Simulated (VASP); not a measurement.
Consider the following.

```yaml
crystal:
  lattice:
    - [4.25907, 0.00000, 0.00000]
    - [-2.12954, 3.68846, 0.00000]
    - [0.00000, 0.00000, 5.09045]
  atoms:
    - { symbol: Ba, position: [0.00000, 0.00000, 0.99874] }
    - { symbol: Ga, position: [0.66667, 0.33333, 0.53729] }
    - { symbol: Si, position: [0.33333, 0.66667, 0.45885] }
    - { symbol: H, position: [0.66667, 0.33333, 0.87882] }
```

The numbers are results of PBEsol GGA, VASP's PBE PAW potentials (set 64) (plane waves; VASP), not measurements. Run with 400 eV cut-off, 14×14×10 Γ-centred mesh, Gaussian smearing of 0.010 eV, potentials Ba_sv Ga_d Si H.

Question: Give the direction-averaged independent-particle dielectric function (no local fields, no excitons; a broadening of 0.1 eV leaves a tail below the gap, and fine structure carries the noise of the k-mesh).

Answer: 
```json
[
 {"ħω (eV)": "0.00", "ε₁": "18.59", "ε₂": "0.00"},
 {"ħω (eV)": "0.50", "ε₁": "19.71", "ε₂": "0.51"},
 {"ħω (eV)": "1.00", "ε₁": "25.23", "ε₂": "3.37"},
 {"ħω (eV)": "1.50", "ε₁": "21.61", "ε₂": "14.24"},
 {"ħω (eV)": "2.00", "ε₁": "13.71", "ε₂": "18.13"},
 {"ħω (eV)": "2.60", "ε₁": "5.35", "ε₂": "20.61"},
 {"ħω (eV)": "3.10", "ε₁": "0.81", "ε₂": "15.26"},
 {"ħω (eV)": "3.60", "ε₁": "-0.40", "ε₂": "13.29"},
 {"ħω (eV)": "4.10", "ε₁": "-2.08", "ε₂": "10.80"},
 {"ħω (eV)": "4.60", "ε₁": "-3.04", "ε₂": "8.68"},
 {"ħω (eV)": "5.20", "ε₁": "-2.96", "ε₂": "6.69"},
 {"ħω (eV)": "5.70", "ε₁": "-2.97", "ε₂": "5.06"},
 {"ħω (eV)": "6.20", "ε₁": "-2.60", "ε₂": "4.41"},
 {"ħω (eV)": "6.70", "ε₁": "-2.09", "ε₂": "3.74"},
 {"ħω (eV)": "7.30", "ε₁": "-2.51", "ε₂": "2.90"},
 {"ħω (eV)": "7.80", "ε₁": "-1.73", "ε₂": "2.08"},
 {"ħω (eV)": "8.30", "ε₁": "-1.47", "ε₂": "1.83"},
 {"ħω (eV)": "8.80", "ε₁": "-1.14", "ε₂": "1.50"},
 {"ħω (eV)": "9.30", "ε₁": "-0.90", "ε₂": "1.46"},
 {"ħω (eV)": "9.90", "ε₁": "-0.63", "ε₂": "1.15"},
 {"ħω (eV)": "10.40", "ε₁": "-0.50", "ε₂": "1.01"},
 {"ħω (eV)": "10.90", "ε₁": "-0.29", "ε₂": "0.89"},
 {"ħω (eV)": "11.40", "ε₁": "-0.21", "ε₂": "0.77"},
 {"ħω (eV)": "12.00", "ε₁": "0.06", "ε₂": "0.56"}
]
```
ε₂ peaks at 2.3 eV (height 22.2); ε₁(0) averages 18.59, so the electronic refractive index below the gap tends to √18.59 = 4.31.

The structure comes from a computed database's BaGaSiH entry (P3m1); how it stands against other phases isn't given here. It was relaxed first.
